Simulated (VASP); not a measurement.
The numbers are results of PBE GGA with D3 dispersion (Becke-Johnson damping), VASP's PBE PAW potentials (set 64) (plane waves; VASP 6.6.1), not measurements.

A VASP calculation is set up with these files.

File KPOINTS:
```
Automatic mesh
0
Gamma
9 9 9
0 0 0
```

File POSCAR:
```
K
1
   -2.6400000000     2.6400000000     2.6400000000
    2.6400000000    -2.6400000000     2.6400000000
    2.6400000000     2.6400000000    -2.6400000000
K
1
Direct
  0.0000000000   0.0000000000   0.0000000000
```

INCAR:
```
# general
SYSTEM = K
PREC   = Accurate
ENCUT  = 520   # plane-wave cut-off (eV)
LREAL  = .FALSE.
LASPH  = .TRUE.

# electronic loop
EDIFF  = 1E-6
NELM   = 100
ALGO   = Normal   # blocked Davidson

# smearing
ISMEAR = 1   # Methfessel-Paxton
SIGMA  = 0.1   # width (eV)

# functional
GGA    = PE
IVDW   = 12   # D3, Becke-Johnson

# ions
IBRION = 2   # conjugate gradients
NSW    = 60   # most ionic steps
ISIF   = 3   # ions, shape and volume
EDIFFG = -0.01   # ionic stop

# output
LWAVE  = .FALSE.
LCHARG = .FALSE.
```

POTCAR, in this order: K_sv (PBE.64 set). Program: vasp_std.

The run wrote:

OSZICAR:
```
       N       E                     dE             d eps       ncg     rms          rms(c)
DAV:   1     0.446303774772E+02    0.44630E+02   -0.36578E+03   560   0.866E+02
DAV:   2     0.401112040406E+00   -0.44229E+02   -0.44015E+02   568   0.210E+02
DAV:   3    -0.102829601830E+01   -0.14294E+01   -0.14253E+01   928   0.341E+01
DAV:   4    -0.104961616620E+01   -0.21320E-01   -0.21294E-01   912   0.337E+00
DAV:   5    -0.104973583127E+01   -0.11967E-03   -0.11967E-03   912   0.198E-01    0.198E+00
DAV:   6    -0.104989320656E+01   -0.15738E-03   -0.14064E-03   960   0.284E-01    0.122E+00
DAV:   7    -0.105031156425E+01   -0.41836E-03   -0.28857E-03   872   0.409E-01    0.510E-02
DAV:   8    -0.105037094858E+01   -0.59384E-04   -0.12164E-04   864   0.149E-01    0.212E-02
DAV:   9    -0.105038667523E+01   -0.15727E-04   -0.12331E-05   840   0.351E-02    0.104E-02
DAV:  10    -0.105038532986E+01    0.13454E-05   -0.37335E-06   904   0.183E-02    0.117E-03
DAV:  11    -0.105038527101E+01    0.58845E-07   -0.41299E-08   520   0.224E-03
   1 F= -.11637941E+01 E0= -.11636553E+01  d E =-.116379E+01
       N       E                     dE             d eps       ncg     rms          rms(c)
DAV:   1    -0.106947740385E+01   -0.19092E-01   -0.54366E-01   568   0.891E+00    0.102E+00
DAV:   2    -0.105439401081E+01    0.15083E-01   -0.47207E-02   600   0.265E+00    0.394E-01
DAV:   3    -0.104967256063E+01    0.47215E-02   -0.18072E-02   776   0.126E+00    0.317E-01
DAV:   4    -0.105008433383E+01   -0.41177E-03   -0.14032E-03   920   0.360E-01    0.825E-02
DAV:   5    -0.105018173354E+01   -0.97400E-04   -0.75278E-04   864   0.192E-01    0.316E-02
DAV:   6    -0.105019801590E+01   -0.16282E-04   -0.19576E-05  1000   0.360E-02    0.663E-03
DAV:   7    -0.105019838058E+01   -0.36468E-06   -0.47134E-07   512   0.651E-03
   2 F= -.11656746E+01 E0= -.11655304E+01  d E =-.188054E-02
       N       E                     dE             d eps       ncg     rms          rms(c)
DAV:   1    -0.111689234818E+01   -0.66694E-01   -0.19147E+00   568   0.167E+01    0.184E+00
DAV:   2    -0.106265421696E+01    0.54238E-01   -0.16466E-01   600   0.500E+00    0.728E-01
DAV:   3    -0.104660606146E+01    0.16048E-01   -0.67732E-02   784   0.243E+00    0.579E-01
DAV:   4    -0.104802338774E+01   -0.14173E-02   -0.48798E-03   816   0.740E-01    0.139E-01
DAV:   5    -0.104831421460E+01   -0.29083E-03   -0.21912E-03   872   0.330E-01    0.666E-02
DAV:   6    -0.104839832535E+01   -0.84111E-04   -0.81832E-05  1032   0.594E-02    0.102E-02
DAV:   7    -0.104839816174E+01    0.16362E-06   -0.18499E-06   584   0.132E-02
   3 F= -.11677952E+01 E0= -.11676404E+01  d E =-.400111E-02
       N       E                     dE             d eps       ncg     rms          rms(c)
DAV:   1    -0.133278674301E+01   -0.28439E+00   -0.80652E+00   576   0.341E+01    0.351E+00
DAV:   2    -0.109318157334E+01    0.23961E+00   -0.67388E-01   576   0.103E+01    0.146E+00
DAV:   3    -0.103144260548E+01    0.61739E-01   -0.30966E-01   816   0.517E+00    0.109E+00
DAV:   4    -0.103552165721E+01   -0.40791E-02   -0.16137E-02   712   0.140E+00    0.457E-01
DAV:   5    -0.103796178656E+01   -0.24401E-02   -0.43369E-03   864   0.267E-01    0.135E-01
DAV:   6    -0.103851166012E+01   -0.54987E-03   -0.80002E-04   944   0.151E-01    0.263E-02
DAV:   7    -0.103851005775E+01    0.16024E-05   -0.18055E-05   736   0.387E-02    0.559E-03
DAV:   8    -0.103851071440E+01   -0.65665E-06   -0.29561E-06   760   0.127E-02
   4 F= -.11661343E+01 E0= -.11659554E+01  d E =-.234019E-02
       N       E                     dE             d eps       ncg     rms          rms(c)
DAV:   1    -0.118203057710E+01   -0.14352E+00   -0.39643E+00   576   0.243E+01    0.344E+00
DAV:   2    -0.108213207561E+01    0.99899E-01   -0.36398E-01   736   0.713E+00    0.119E+00
DAV:   3    -0.104454906217E+01    0.37583E-01   -0.98954E-02   792   0.297E+00    0.103E+00
DAV:   4    -0.104561598584E+01   -0.10669E-02   -0.14866E-02  1008   0.698E-01    0.424E-01
DAV:   5    -0.104656471364E+01   -0.94873E-03   -0.76587E-03   840   0.537E-01    0.108E-01
DAV:   6    -0.104652218887E+01    0.42525E-04   -0.11501E-04   896   0.852E-02    0.356E-02
DAV:   7    -0.104651645148E+01    0.57374E-05   -0.74843E-06   816   0.245E-02    0.130E-02
DAV:   8    -0.104651453604E+01    0.19154E-05   -0.19938E-06   552   0.113E-02    0.194E-03
DAV:   9    -0.104651438729E+01    0.14874E-06   -0.24117E-07   376   0.447E-03
   5 F= -.11681581E+01 E0= -.11679970E+01  d E =-.436397E-02
```

File OUTCAR:
```
------------------------ aborting loop because EDIFF is reached ----------------------------------------
 Edisp (eV)   -0.12164
  FORCE on cell =-STRESS in cart. coord.  units (eV):
  Direction    XX          YY          ZZ          XY          YZ          ZX
  --------------------------------------------------------------------------------------
  Total      -0.00323    -0.00323    -0.00323     0.00000     0.00000    -0.00000
  in kB      -0.07540    -0.07540    -0.07540     0.00000     0.00000    -0.00000
  external pressure =       -0.08 kB  Pullay stress =        0.00 kB
  volume of cell :       68.68
      direct lattice vectors                 reciprocal lattice vectors
    -2.579880802  2.579880802  2.579880802     0.000000000  0.193807404  0.193807404
     2.579880802 -2.579880802  2.579880802     0.193807404  0.000000000  0.193807404
     2.579880802  2.579880802 -2.579880802     0.193807404  0.193807404  0.000000000
 POSITION                                       TOTAL-FORCE (eV/Angst)
 -----------------------------------------------------------------------------------
      0.00000     -0.00000      0.00000         0.000000     -0.000000      0.000000
 -----------------------------------------------------------------------------------
    total drift:                               -0.000000      0.000000      0.000000
  FREE ENERGIE OF THE ION-ELECTRON SYSTEM (eV)
  ---------------------------------------------------
  free  energy   TOTEN  =        -1.1681580600 eV

  energy  without entropy=       -1.1676748788  energy(sigma->0) =       -1.16799700

 reached required accuracy - stopping structural energy minimisation
```
(Selected blocks of OUTCAR.)

### CONTCAR
```
K
   1.00000000000000
    -2.5798808022329598    2.5798808022329598    2.5798808022329598
     2.5798808022329598   -2.5798808022329598    2.5798808022329598
     2.5798808022329598    2.5798808022329598   -2.5798808022329598
  K
     1
Direct
     0.0000000000000000    0.0000000000000000    0.0000000000000000
```

OUTCAR:
```
 val. band max:       -0.0263503270   @ k =  -0.3333   0.4444   0.1111

 cond. band min:       0.0829963873   @ k =   0.4444   0.0000   0.0000


 Fermi energy:         0.0272463677

 k-point     1 :       0.0000    0.0000    0.0000
  band No.  band energies     occupation
      1     -32.0582      2.00000
      2     -15.5023      2.00000
      3     -15.5023      2.00000
      4     -15.5023      2.00000
      5      -2.2190      2.00000
      6       4.3966      0.00000
      7       4.3966      0.00000
      8       4.3966      0.00000

 k-point     2 :       0.1111    0.0000    0.0000
  band No.  band energies     occupation
      1     -32.0575      2.00000
      2     -15.5126      2.00000
      3     -15.5057      2.00000
      4     -15.5023      2.00000
      5      -2.0570      2.00000
      6       4.1397      0.00000
      7       4.1980      0.00000
      8       4.5297      0.00000

 k-point     3 :       0.2222    0.0000    0.0000
  band No.  band energies     occupation
      1     -32.0558      2.00000
      2     -15.5383      2.00000
      3     -15.5142      2.00000
      4     -15.5023      2.00000
      5      -1.5853      2.00000
      6       3.2754      0.00000
      7       3.7974      0.00000
      8       4.9220      0.00000

 k-point     4 :       0.3333    0.0000    0.0000
  band No.  band energies     occupation
      1     -32.0539      2.00000
      2     -15.5671      2.00000
      3     -15.5238      2.00000
      4     -15.5023      2.00000
      5      -0.8465      2.00000
      6       2.2315      0.00000
      7       3.4435      0.00000
      8       5.2061      0.00000

 k-point     5 :       0.4444    0.0000    0.0000
  band No.  band energies     occupation
      1     -32.0526      2.00000
      2     -15.5857      2.00000
      3     -15.5301      2.00000
      4     -15.5023      2.00000
      5       0.0830      0.19994
      6       1.1712     -0.00000
      7       3.2480      0.00000
...
```

Energy and stress use the plane-wave basis of the starting cell.

The compound is K in the bcc structure. This run relaxes it. Symmetry was kept, so distortions that lower it aren't found.
